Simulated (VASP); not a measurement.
Calculation: PBEsol GGA, VASP's PBE PAW potentials (set 64) (plane waves; VASP 6.6.1).

Gaps are without spin-orbit coupling.

The volume per atom is 35.23 Å³/atom. The band gap (over mesh and band path) comes out as 4.33 eV. The smallest direct gap (over mesh and band path) comes out as 4.33 eV. The Hill bulk modulus is 155 kbar. The Hill shear modulus is 82 kbar.

Problem. Which relaxed crystal gives these values?
(A) MgO, P6_3/mmc (194)
(B) KBr, Fm-3m (225)
(C) Mg3ZnO4, Cmmm (65)
(D) MgZnO2, P3m1 (156)

Solution. B, KBr, Fm-3m (225)
